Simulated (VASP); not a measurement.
All values below come from PBE GGA, VASP's PBE PAW potentials (set 64) (plane waves; VASP).

The input files of a VASP run:

**POSCAR**
```
VN
1.0
  0.0000000000   2.0490028779   2.0490028779
  2.0490028779   0.0000000000   2.0490028779
  2.0490028779   2.0490028779   0.0000000000
V N
1 1
Direct
  0.0000000000   0.0000000000   0.0000000000
  0.5000000000   0.5000000000   0.5000000000
```

**INCAR**
```
LWAVE = F
IBRION = 2   # conjugate gradients
EDIFFG = -0.02
LREAL = F
NSW = 40   # most ionic steps
ISIF = 3   # ions, shape and volume
LCHARG = F
ENCUT = 620   # plane-wave cut-off (eV)
SYSTEM = VN
PREC = Accurate
NELM = 100   # most electronic steps
EDIFF = 1E-6
PSTRESS = 100   # kbar
SIGMA = 0.1   # width (eV)
ALGO = Normal   # blocked Davidson
GGA = PE   # PBE
ISMEAR = 1   # Methfessel-Paxton
LMAXMIX = 4   # l cut-off of mixed one-centre charges
LASPH = T   # aspherical one-centre terms
```

KPOINTS:
```
kpoints
0
G
  15 15 15
```

POTCAR, in this order: V_sv N (PBE.64 set). Program: vasp_std.

Q: What will the output report for the number of irreducible k-points (NKPTS), largest plane-wave count, number of space-group operations, FFT grid (NGX, NGY, NGZ)?

A: 
- number of irreducible k-points (NKPTS) = 120
- largest plane-wave count = 620
- number of space-group operations = 48
- FFT grid (NGX, NGY, NGZ) = 24 × 24 × 24

The compound is VN in the rock salt structure, which distorts at low temperature. This run relaxes it under an external pressure of 10 GPa. Symmetry was kept, so distortions that lower it aren't found. The run is not spin-polarised, so no magnetic state was tried. VASP warned that the highest band is occupied, so more bands are needed.
